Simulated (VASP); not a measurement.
# NiS2 (R3m) in VASP: settings compared

NiS2 is run at these levels: PBEsol, PBE; tasks: single point.

All numbers are computed with VASP 6.6.1; they aren't measurements. Logs are shortened: lines on timing, memory, paths and dates and some standing lists are left out, and cuts for length are marked.

## 1. The cell of the first run

The structure is trigonal, space group R3m (No. 160). Conventional cell: a = 3.451 Å, b = 3.451 Å, c = 14.752 Å, α = 90.00°, β = 90.00°, γ = 120.00°. Within 3.0 Å of Ni (site symmetry 3m) lie 6 S at 2.27 Å. Within 2.9 Å of S (site symmetry 3m) lie 1 S at 2.18 Å and 3 Ni at 2.27 Å. Within 2.9 Å of S (site symmetry 3m) lie 1 S at 2.18 Å and 3 Ni at 2.27 Å.

## 2. Single point, PBEsol

INCAR

```
PREC     = Accurate       # precision mode
ENCUT    = 600            # plane-wave cutoff, eV
EDIFF    = 1E-6           # SCF threshold, eV
ISMEAR   = -1             # smearing method
SIGMA    = 0.02           # smearing width, eV
LREAL    = F              # projectors in reciprocal space
LASPH    = T              # aspherical terms in the spheres
NELM     = 120            # most SCF steps
ALGO     = Normal         # electronic algorithm
ISIF     = 2              # what is computed and relaxed
LWAVE    = F              # write WAVECAR
LCHARG   = F              # write CHGCAR
GGA      = PS             # functional
NBANDS   = 18             # bands
GGA_COMPAT= F
```

KPOINTS

```
regular mesh
0
Gamma
  6 6 6
```

POSCAR

```
NiS2
1.0
    1.7255317181      0.9962362020      4.9172995063
   -1.7255317181      0.9962362020      4.9172995063
    0.0000000000     -1.9924724039      4.9172995063
Ni S
1 2
Direct
   -0.0000314060     -0.0000314060     -0.0000314060
    0.4072587151      0.4072587151      0.4072587151
    0.2594393576      0.2594393576      0.2594393576
```

Potentials or basis: VASP PAW PBE potentials, release 64 (Ni, S).

Command:

```sh
> cat potpaw_PBE.64/Ni/POTCAR potpaw_PBE.64/S/POTCAR > POTCAR
> mpirun -np 1 vasp_std > vasp.out
```

OUTCAR:

```text
PREC = Accurate
   ENCUT = 600
   EDIFF = 1E-6
   ISMEAR = -1
   LREAL = F
   LASPH = T
   NELM = 120
   ISIF = 2
   GGA = PS

 ion  position               nearest neighbor table
   1  1.000  1.000  1.000-   3 2.27   3 2.27   3 2.27   2 2.27   2 2.27   2 2.27
   2  0.407  0.407  0.407-   3 2.18   1 2.27   1 2.27   1 2.27
   3  0.259  0.259  0.259-   2 2.18   1 2.27   1 2.27   1 2.27

  LATTYP: Found a trigonal (rhomboedric) cell.
 ALAT       =     5.3056366927
 COS(alpha) =     0.7884559215

  Lattice vectors:

 A1 = (   1.7255317181,   0.9962362020,   4.9172995063)
 A2 = (  -1.7255317181,   0.9962362020,   4.9172995063)
 A3 = (   0.0000000000,  -1.9924724039,   4.9172995063)

Analysis of symmetry for initial positions (statically):
=====================================================================
 Subroutine PRICEL returns:
 Original cell was already a primitive cell.

 Routine SETGRP: Setting up the symmetry group for a
 trigonal (rhombohedral) supercell.

 Subroutine GETGRP returns: Found  6 space group operations
 (whereof  6 operations were pure point group operations)
 out of a pool of 12 trial point group operations.

The static configuration has the point symmetry C_3v.

Analysis of symmetry for dynamics (positions and initial velocities):
=====================================================================
 Subroutine PRICEL returns:
 Original cell was already a primitive cell.

 Routine SETGRP: Setting up the symmetry group for a
 trigonal (rhombohedral) supercell.

 Subroutine GETGRP returns: Found  6 space group operations
 (whereof  6 operations were pure point group operations)
 out of a pool of 12 trial point group operations.

The dynamic configuration has the point symmetry C_3v.

 Subroutine INISYM returns: Found  6 space group operations
 (whereof  6 operations are pure point group operations),
 and found     1 'primitive' translations

----------------------------------------------------------------------------------------

                                     Primitive cell

  volume of cell :      50.7181

  direct lattice vectors                    reciprocal lattice vectors
     1.725531718  0.996236202  4.917299506     0.289765754  0.167296336  0.067787885
    -1.725531718  0.996236202  4.917299506    -0.289765754  0.167296336  0.067787885
     0.000000000 -1.992472404  4.917299506     0.000000000 -0.334592673  0.067787885

  length of vectors
     5.305636693  5.305636693  5.305636693     0.341390471  0.341390471  0.341390471

  position of ions in fractional coordinates (direct lattice)
     0.999968594  0.999968594  0.999968594
     0.407258715  0.407258715  0.407258715
     0.259439358  0.259439358  0.259439358

  ion indices of the primitive-cell ions
   primitive index   ion index
                 1           1
                 2           2
                 3           3

----------------------------------------------------------------------------------------

 KPOINTS: regular mesh

Automatic generation of k-mesh.
 Grid dimensions read from file:
 generate k-points for:    6    6    6

 Generating k-lattice:

  Cartesian coordinates                     Fractional coordinates (reciprocal lattice)
     0.048294292  0.027882723  0.011297981     0.166666667  0.000000000 -0.000000000
    -0.048294292  0.027882723  0.011297981     0.000000000  0.166666667 -0.000000000
     0.000000000 -0.055765445  0.011297981    -0.000000000 -0.000000000  0.166666667

  Length of vectors
     0.056898412  0.056898412  0.056898412

  Shift w.r.t. Gamma in fractional coordinates (k-lattice)
     0.000000000  0.000000000  0.000000000

 Subroutine IBZKPT returns following result:
 ===========================================

 Found     32 irreducible k-points:

 Following reciprocal coordinates:
            Coordinates               Weight
  0.000000  0.000000  0.000000      1.000000
  0.166667  0.000000  0.000000      6.000000
  0.333333  0.000000  0.000000      6.000000
  0.500000  0.000000  0.000000      3.000000
  0.166667  0.166667  0.000000      6.000000
  0.333333  0.166667  0.000000     12.000000
[... 16 lines left out ...]
  0.500000  0.500000  0.166667      6.000000
 -0.333333  0.500000  0.166667     12.000000
 [... further k-points ...]
   k-points           NKPTS =     32   k-points in BZ     NKDIM =     32   number of bands    NBANDS=     18
   number of dos      NEDOS =    301   number of ions     NIONS =      3
   total plane-waves  NPLWV =  74088
   dimension x,y,z NGX =    42 NGY =   42 NGZ =   42
   dimension x,y,z NGXF=    84 NGYF=   84 NGZF=   84
   ions per type =               1   2
   NGX,Y,Z   is equivalent  to a cutoff of  13.16, 13.16, 13.16 a.u.
   NGXF,Y,Z  is equivalent  to a cutoff of  26.32, 26.32, 26.32 a.u.
 SYSTEM =  unknown system
   PREC   = accura    normal or accurate (medium, high low for compatibility)
   ISTART =      0    job   : 0-new  1-cont  2-samecut
   ICHARG =      2    charge: 1-file 2-atom 10-const
   ISPIN  =      1    spin polarized calculation?
   LNONCOLLINEAR =      F non collinear calculations
   LSORBIT =      F    spin-orbit coupling
   LASPH  =      T    aspherical Exc in radial PAW
   ENCUT  =  600.0 eV  44.10 Ry    6.64 a.u.  10.60 10.60 10.60*2*pi/ulx,y,z
   NELM   =    120;   NELMIN=  2; NELMDL= -5     # of ELM steps
   EDIFF  = 0.1E-05   stopping-criterion for ELM
   LREAL  =      F    real-space projection
   EDIFFG = 0.1E-04   stopping-criterion for IOM
   NSW    =      0    number of steps for IOM
   IBRION =     -1    ionic relax: 0-MD 1-quasi-New 2-CG
   NFREE  =      0    steps in history (QN), initial steepest desc. (CG)
   ISIF   =      2    stress and relaxation
   ISYM   =      2    0-nonsym 1-usesym 2-fastsym
   POTIM  = 0.5000    time-step for ionic-motion
   TEBEG  =    0.0;   TEEND  =   0.0 temperature during run
   PSTRESS=    0.0 pullay stress
   NELECT =      22.0000    total number of electrons
   NUPDOWN=      -1.0000    fix difference up-down
   EMIN   =  10.00;   EMAX   =-10.00  energy-range for DOS
   EFERMI =   0.00;   METHOD = LEGACY
   ISMEAR =    -1;   SIGMA  =   0.02  broadening in eV -4-tet -1-fermi 0-gaus
   EFERMI_NEDOS =   21; number of points for ismear=-14 and -15
   IALGO  =     38    algorithm
   IMIX   =      4    mixing-type and parameters
     AMIX     =   0.40;   BMIX     =  1.00
     AMIX_MAG =   1.60;   BMIX_MAG =  1.00
  volume/ion in A,a.u.               =      16.91       114.09
  Fermi-wavevector in a.u.,A,eV,Ry     =   1.239257  2.341856 20.895250  1.535758
  Thomas-Fermi vector in A             =   2.373748
   LORBIT       =      0    0 simple, 1 ext, 2 COOP (PROOUT), +10 PAW based schemes
   GGA     = PS    functional components
   LHFCALC =     F    Hartree Fock is set to
   AEXX    =    0.0000 exact exchange contribution
   IVDW    =     0    specifies the selected vdW correction
   LEPSILON=     F    determine dielectric tensor
   LRPA    =     F    only Hartree local field effects (RPA)
 non-spin polarized calculation
  energy-cutoff  :      600.00
  volume of cell :       50.72
 maximum number of plane-waves:      1706
   NGX = 21   NGY = 21   NGZ = 21

 number of electron      21.9999996 magnetization

 Free energy of the ion-electron system (eV)
  ---------------------------------------------------
  ext. energy  EPLUGINS =         0.00000000
  ---------------------------------------------------
  free energy    TOTEN  =       -15.35977123 eV

  energy without entropy =      -15.35712789  energy(sigma->0) =      -15.35844956

 E-fermi :   6.5407     XC(G=0): -10.5386

 val. band max:        6.5331692880   @ k =  -0.3333   0.5000   0.3333
 cond. band min:       6.5482268639   @ k =  -0.1667   0.5000   0.1667
 fundamental gap:      0.0150575759
 Fermi energy:         6.5406709907

 k-point     1 :       0.0000    0.0000    0.0000
  band No.  band energies     occupation
      1     -10.5490      2.00000
      2      -5.8880      2.00000
      3      -1.1697      2.00000
      4       1.3523      2.00000
      5       1.3523      2.00000
      6       3.0037      2.00000
[... 10 lines left out ...]
     17      14.0275      0.00000
     18      15.3788      0.00000

 k-point     2 :       0.1667    0.0000    0.0000
  band No.  band energies     occupation
      1     -10.3178      2.00000
      2      -5.7870      2.00000
      3      -0.9168      2.00000
      4       0.8043      2.00000
      5       1.4703      2.00000
      6       2.7806      2.00000
[... 10 lines left out ...]
     17      14.2918      0.00000
     18      15.0841      0.00000

 k-point     3 :       0.3333    0.0000    0.0000
  band No.  band energies     occupation
      1      -9.7909      2.00000
      2      -5.5600      2.00000
      3      -0.8251      2.00000
      4       0.1453      2.00000
      5       1.7517      2.00000
      6       2.3360      2.00000
[... 10 lines left out ...]
     17      15.5500      0.00000
     18      16.1930      0.00000

 k-point     4 :       0.5000    0.0000    0.0000
  band No.  band energies     occupation
      1      -9.4829      2.00000
      2      -5.4332      2.00000
      3      -1.2611      2.00000
      4       0.2299      2.00000
      5       1.9293      2.00000
      6       2.0920      2.00000
[... 10 lines left out ...]
     17      16.0611      0.00000
     18      16.6149      0.00000

 k-point     5 :       0.1667    0.1667    0.0000
  band No.  band energies     occupation
      1     -10.2987      2.00000
      2      -5.8826      2.00000
      3      -0.7563      2.00000
      4       0.8467      2.00000
      5       1.4325      2.00000
      6       2.7820      2.00000
[... 10 lines left out ...]
     17      14.4439      0.00000
     18      15.0576      0.00000

 k-point     6 :       0.3333    0.1667    0.0000
  band No.  band energies     occupation
      1      -9.9031      2.00000
      2      -5.7603      2.00000
      3      -0.4965      2.00000
      4       0.3990      2.00000
      5       1.4545      2.00000
      6       2.2146      2.00000
[... 10 lines left out ...]
     17      14.8599      0.00000
     18      15.3779      0.00000

 k-point     7 :       0.5000    0.1667   -0.0000
  band No.  band energies     occupation
      1      -9.4714      2.00000
      2      -5.5204      2.00000
      3      -0.8774      2.00000
      4       0.3674      2.00000
      5       1.3667      2.00000
      6       1.7441      2.00000
[... 10 lines left out ...]
     17      15.0948      0.00000
     18      15.3788      0.00000

 k-point     8 :      -0.3333    0.1667    0.0000
  band No.  band energies     occupation
      1      -9.4978      2.00000
      2      -5.4108      2.00000
      3      -0.9774      2.00000
      4       0.4050      2.00000
      5       1.3365      2.00000
      6       1.6576      2.00000
[... 10 lines left out ...]
     17      15.0934      0.00000
     18      15.8722      0.00000
[... 229 lines left out ...]
     17      14.3655      0.00000
     18      15.8663      0.00000

 k-point    20 :       0.5000    0.3333    0.1667
  band No.  band energies     occupation
      1      -9.8080      2.00000
      2      -6.1277      2.00000
      3      -0.1559      2.00000
      4       0.7937      2.00000
      5       1.4012      2.00000
      6       2.2755      2.00000
[... 10 lines left out ...]
     17      14.5377      0.00000
     18      15.4299      0.00000

 k-point    21 :      -0.3333    0.3333    0.1667
  band No.  band energies     occupation
      1      -9.4230      2.00000
      2      -5.7048      2.00000
      3      -0.8419      2.00000
      4       0.8884      2.00000
      5       1.2376      2.00000
      6       1.6635      2.00000
[... 10 lines left out ...]
     17      14.8073      0.00000
     18      15.2439      0.00000

 k-point    22 :      -0.1667    0.3333    0.1667
  band No.  band energies     occupation
      1      -9.4776      2.00000
      2      -5.4959      2.00000
      3      -0.9318      2.00000
      4       0.7339      2.00000
      5       1.1670      2.00000
      6       1.5491      2.00000
[... 10 lines left out ...]
     17      14.6858      0.00000
     18      16.0088      0.00000

 k-point    23 :       0.5000    0.5000    0.1667
  band No.  band energies     occupation
      1      -9.6524      2.00000
      2      -6.0958      2.00000
      3      -0.5173      2.00000
      4       1.0106      2.00000
      5       1.5885      2.00000
      6       2.1652      2.00000
[... 10 lines left out ...]
     17      14.4405      0.00000
     18      15.1752      0.00000

 k-point    24 :      -0.3333    0.5000    0.1667
  band No.  band energies     occupation
      1      -9.4010      2.00000
      2      -5.7836      2.00000
      3      -0.7540      2.00000
      4       1.0039      2.00000
      5       1.1200      2.00000
      6       1.7060      2.00000
[... 10 lines left out ...]
     17      14.9643      0.00000
     18      15.3069      0.00000

 [... further k-points ...]

------------------------ aborting loop because EDIFF is reached ----------------------------------------

  FORCE on cell =-STRESS in cart. coord.  units (eV):
  Direction    XX          YY          ZZ          XY          YZ          ZX
  --------------------------------------------------------------------------------------
  -------------------------------------------------------------------------------------
  Total       -0.6700046     -0.6700046     -0.1918768      0.0000000     -0.0000000      0.0000000
  in kB      -21.1653370    -21.1653370     -6.0613558      0.0000000     -0.0000000      0.0000000
  external PRESSURE =     -16.1306766 kB  Pullay stress =       0.0000000 kB

 VOLUME and BASIS-vectors are now :
 -----------------------------------------------------------------------------
  energy-cutoff  :      600.00
  volume of cell :       50.72
      direct lattice vectors                 reciprocal lattice vectors
     1.725531718  0.996236202  4.917299506     0.289765754  0.167296336  0.067787885
    -1.725531718  0.996236202  4.917299506    -0.289765754  0.167296336  0.067787885
     0.000000000 -1.992472404  4.917299506     0.000000000 -0.334592673  0.067787885

 POSITION                                       TOTAL-FORCE (eV/Angst)
 -----------------------------------------------------------------------------------
      0.00000      0.00000     14.75144         0.000000      0.000000      0.014777
      0.00000      0.00000      6.00784         0.000000     -0.000000     -0.044575
      0.00000      0.00000      3.82722         0.000000      0.000000      0.029797
 -----------------------------------------------------------------------------------
    total drift:                                0.000000      0.000000      0.000100

  FREE ENERGIE OF THE ION-ELECTRON SYSTEM (eV)
  ---------------------------------------------------
  free  energy   TOTEN  =       -15.3597712256 eV

  energy  without entropy=      -15.3571278950  energy(sigma->0) =      -15.35844956
```

Wall time 58 s (1 thread of Intel Xeon 8481C, shared host); peak memory 0.25 GiB.

Results:

```
Free energy            : -15.3598 eV
Pressure               : -1.6 GPa
Largest force          : 0.045 eV/Å
Band gap on the k mesh : zero (bands 11 and 12 overlap by 0.42 eV)
```

Forces on the atoms (eV/Å):
```
Ni   0.000  0.000  0.015
S    0.000  0.000 -0.045
S    0.000  0.000  0.030
```

Levels at points of the mesh, in eV from the Fermi level:
```csv
k point,band 7,band 8,band 9,band 10,band 11,band 12,band 13,band 14,band 15,band 16
"(0.00, 0.00, 0.00)",-3.54,-1.87,0.13,0.13,0.23,0.23,2.07,2.76,6.70,6.70
"(0.50, 0.00, 0.00)",-4.32,-2.52,-2.07,-1.80,-1.62,0.43,1.92,4.15,4.77,6.63
"(0.50, 0.50, 0.00)",-4.13,-2.53,-2.12,-2.03,-1.72,1.03,1.27,3.68,6.79,7.44
"(0.50, 0.50, 0.50)",-3.48,-1.58,-0.91,0.04,0.04,0.46,0.46,2.46,6.44,6.44
```

Caveat: the PAW data sets were made with another functional, which shifts forces and pressure a little; the run has no spin polarisation. Spin polarisation is off, so any magnetic state and its effect on volume and gap are missing.

[end of part 1 of 2]

The gap in the log of VASP goes by the Fermi energy; the results here count the filled bands.